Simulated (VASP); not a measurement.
## TiO2 (space group C2/c): computed properties

Method: r2SCAN meta-GGA, VASP's PBE PAW potentials (set 64) (plane waves; VASP).

- space group: C2/c (15)
- cell: a = 5.3567 Å, b = 5.3545 Å, c = 5.4661 Å, α = γ = 90.00°, β = 118.78°
- volume per atom: 11.45 Å³/atom
- band gap (over mesh and band path): 2.53 eV
- smallest direct gap (over mesh and band path): 2.88 eV
- band-edge character: indirect, Γ-Y at 0.86 to Γ
- density: 3.86 g/cm³

```cif
data_O4Ti2
_chemical_formula_sum 'Ti2 O4'
_space_group_name_H-M_alt 'P 1'
_space_group_IT_number 1
_cell_length_a 3.78698
_cell_length_b 3.78698
_cell_length_c 5.46615
_cell_angle_alpha 109.905
_cell_angle_beta 109.905
_cell_angle_gamma 89.976
loop_
_space_group_symop_operation_xyz
  'x, y, z'
loop_
_atom_site_label
_atom_site_type_symbol
_atom_site_fract_x
_atom_site_fract_y
_atom_site_fract_z
_atom_site_occupancy
Ti1 Ti 0.12809 0.87191 0.25000 1
Ti2 Ti 0.87191 0.12809 0.75000 1
O1 O 0.33092 0.08653 0.66502 1
O2 O 0.66908 0.91347 0.33498 1
O3 O 0.91347 0.66908 0.83498 1
O4 O 0.08653 0.33092 0.16502 1
```

The structure comes from a computed database's TiO2 entry (C2/c). As relaxed here it is very nearly anatase (tetragonal, I4₁/amd): the C2/c label reflects a slight remaining distortion, not a clearly separate polymorph. It was relaxed first. Symmetry was kept, so distortions that lower it aren't found.
